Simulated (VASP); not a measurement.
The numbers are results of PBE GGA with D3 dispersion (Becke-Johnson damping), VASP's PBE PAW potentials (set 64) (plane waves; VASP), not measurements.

VASP ran on this input.

### INCAR
```
SYSTEM  =  AgCl
LREAL  =  F   ! projection in real space or not
EDIFF  =  1E-7
LMAXMIX  =  4
GGA  =  PE   ! PBE
IVDW  =  12
ALGO  =  Normal   ! blocked Davidson
PREC  =  Accurate
ENCUT  =  520   ! plane-wave cut-off (eV)
LASPH  =  T
NELM  =  100
LWAVE  =  F
ISIF  =  2
SIGMA  =  0.05   ! width (eV)
ISMEAR  =  0   ! Gaussian
LCHARG  =  F
```

### KPOINTS
```
Automatic mesh
0
Gamma
8 8 8
0 0 0
```

File POSCAR:
```
AgCl
1
    0.0000000000     2.8066987184     2.8066987184
    2.8066987184     0.0000000000     2.8066987184
    2.8066987184     2.8066987184     0.0000000000
Ag Cl
1 1
Direct
  0.0000000000   0.0000000000   0.0000000000
  0.5000000000   0.5000000000   0.5000000000
```

POTCAR, in this order: Ag Cl (PBE.64 set). Program: vasp_std.

Question: Estimate the energy per atom (σ→0), dispersion energy, pressure, band gap (on the k-mesh).

Answer: 
```
Property                          Result
------------------------  --------------
energy per atom (σ→0)     -3.020 eV/atom
dispersion energy              -0.639 eV
band gap (on the k-mesh)         0.92 eV
pressure                       -2.53 GPa
```

### OSZICAR
```
...
DAV:   6    -0.540553962572E+01    0.18676E+00   -0.33842E-01   833   0.791E+00    0.382E+00
DAV:   7    -0.540172621440E+01    0.38134E-02   -0.10369E-01   759   0.260E+00    0.192E+00
DAV:   8    -0.540109964889E+01    0.62657E-03   -0.58553E-03   809   0.957E-01    0.292E-01
DAV:   9    -0.540115154399E+01   -0.51895E-04   -0.72451E-04   834   0.408E-01    0.479E-02
DAV:  10    -0.540122453741E+01   -0.72993E-04   -0.12629E-04   784   0.111E-01    0.285E-02
DAV:  11    -0.540123130815E+01   -0.67707E-05   -0.65281E-06   834   0.233E-02    0.513E-03
DAV:  12    -0.540123135442E+01   -0.46271E-07   -0.31272E-07   904   0.745E-03
   1 F= -.60401033E+01 E0= -.60401033E+01  d E =-.950500E-13
```

The compound is AgCl in the rock salt structure. This cell is one point of a volume scan, at 1.06 of the reference volume.
